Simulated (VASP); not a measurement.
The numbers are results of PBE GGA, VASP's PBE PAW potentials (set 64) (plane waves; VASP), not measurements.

The input files of a VASP run:

**INCAR**
```
ALGO=Normal
EDIFF=1E-6
ENCUT=400
GGA=PE
ISIF=2
ISMEAR=0
LASPH=.TRUE.
LCHARG=.FALSE.
LMAXMIX=6
LREAL=.FALSE.
LWAVE=.FALSE.
NELECT=7.98
NELM=100
PREC=Accurate
SIGMA=0.05
SYSTEM=Yb
```

### KPOINTS
```
K-points
0
G
  10 10 10
0 0 0
```

### POSCAR
```
Yb
1
    0.0000000000     2.7948000000     2.7948000000
    2.7948000000     0.0000000000     2.7948000000
    2.7948000000     2.7948000000     0.0000000000
Yb
1
Direct
  0.0000000000   0.0000000000   0.0000000000
```

POTCAR, in this order: Yb_2 (PBE.64 set). Program: vasp_std.

Output

OSZICAR:
```
       N       E                     dE             d eps       ncg     rms          rms(c)
DAV:   1     0.187824882874E+01    0.18782E+01   -0.35195E+03   776   0.602E+02
DAV:   2    -0.143664203172E+01   -0.33149E+01   -0.32968E+01   944   0.433E+01
DAV:   3    -0.146172857473E+01   -0.25087E-01   -0.24801E-01  1168   0.421E+00
DAV:   4    -0.146179950806E+01   -0.70933E-04   -0.70932E-04  1024   0.167E-01
DAV:   5    -0.146179953474E+01   -0.26678E-07   -0.26664E-07  1040   0.375E-03    0.702E+00
DAV:   6    -0.146938679396E+01   -0.75873E-02   -0.14523E-03   912   0.353E-01    0.421E+00
DAV:   7    -0.147412078254E+01   -0.47340E-02   -0.28175E-03   928   0.517E-01    0.521E-02
DAV:   8    -0.147414968704E+01   -0.28904E-04   -0.69100E-05   848   0.794E-02    0.173E-02
DAV:   9    -0.147415458371E+01   -0.48967E-05   -0.77726E-06  1056   0.277E-02    0.366E-03
DAV:  10    -0.147415336508E+01    0.12186E-05   -0.29800E-06   776   0.136E-02    0.300E-03
DAV:  11    -0.147415342446E+01   -0.59379E-07   -0.85734E-08   384   0.266E-03
   1 F= -.14741534E+01 E0= -.14729335E+01  d E =-.243992E-02
```

OUTCAR:
```
------------------------ aborting loop because EDIFF is reached ----------------------------------------
  FORCE on cell =-STRESS in cart. coord.  units (eV):
  Direction    XX          YY          ZZ          XY          YZ          ZX
  --------------------------------------------------------------------------------------
  Total       -0.3704555     -0.3704555     -0.3704555      0.0000000      0.0000000      0.0000000
  in kB      -13.5945369    -13.5945369    -13.5945369      0.0000000      0.0000000      0.0000000
  external PRESSURE =     -13.5945369 kB  Pullay stress =       0.0000000 kB
  volume of cell :       43.66
      direct lattice vectors                 reciprocal lattice vectors
     0.000000000  2.794800000  2.794800000    -0.178903678  0.178903678  0.178903678
     2.794800000  0.000000000  2.794800000     0.178903678 -0.178903678  0.178903678
     2.794800000  2.794800000  0.000000000     0.178903678  0.178903678 -0.178903678
 POSITION                                       TOTAL-FORCE (eV/Angst)
 -----------------------------------------------------------------------------------
      0.00000      0.00000      0.00000         0.000000     -0.000000      0.000000
 -----------------------------------------------------------------------------------
    total drift:                               -0.000000     -0.000000     -0.000000
  FREE ENERGIE OF THE ION-ELECTRON SYSTEM (eV)
  ---------------------------------------------------
  free  energy   TOTEN  =        -1.4741534245 eV

  energy  without entropy=       -1.4717135062  energy(sigma->0) =       -1.47293347
```
(Selected blocks of OUTCAR.)

File OUTCAR:
```
 val. band max:        1.1722658707   @ k =  -0.3000   0.4000   0.1000

 cond. band min:       1.1866864765   @ k =  -0.4000   0.2000   0.1000


 Fermi energy:         1.1838789637

 k-point     1 :       0.0000    0.0000    0.0000
  band No.  band energies     occupation
      1     -22.1336      2.00000
      2     -22.1336      2.00000
      3     -22.1336      2.00000
      4      -3.5296      2.00000
      5       4.1173      0.00000
      6       4.1173      0.00000
      7       4.1173      0.00000
      8       5.9429      0.00000

 k-point     2 :       0.1000    0.0000    0.0000
  band No.  band energies     occupation
      1     -22.1522      2.00000
      2     -22.1362      2.00000
      3     -22.1362      2.00000
      4      -3.3359      2.00000
      5       3.8083      0.00000
      6       4.2059      0.00000
      7       4.2059      0.00000
      8       5.8170      0.00000

 k-point     3 :       0.2000    0.0000    0.0000
  band No.  band energies     occupation
      1     -22.2002      2.00000
      2     -22.1429      2.00000
      3     -22.1429      2.00000
      4      -2.7791      2.00000
      5       3.1305      0.00000
      6       4.3261      0.00000
      7       4.3261      0.00000
      8       5.7261      0.00000

 k-point     4 :       0.3000    0.0000    0.0000
  band No.  band energies     occupation
      1     -22.2587      2.00000
      2     -22.1511      2.00000
      3     -22.1511      2.00000
      4      -1.9378      2.00000
      5       2.3783      0.00000
      6       4.2026      0.00000
      7       4.2026      0.00000
      8       6.1325      0.00000

 k-point     5 :       0.4000    0.0000    0.0000
  band No.  band energies     occupation
      1     -22.3053      2.00000
      2     -22.1578      2.00000
      3     -22.1578      2.00000
      4      -0.9834      2.00000
      5       1.6500      0.00000
      6       3.9973      0.00000
      7       3.9973      0.00000
...
```

The 4f electrons are frozen in the core of the lanthanide potential, so the 4f levels are missing from the bands. In divalent Yb this shell is full and carries no moment. The run gives a metal: the band edges printed above don't mark a gap. The cell is charged, with a uniform compensating background.

The compound is Yb in the fcc structure. The cell was not relaxed at this level. The run is one of a series of settings (ISMEAR = 0, NELECT = 7.98, SIGMA = 0.05 against the base run), some of them coarse on purpose.
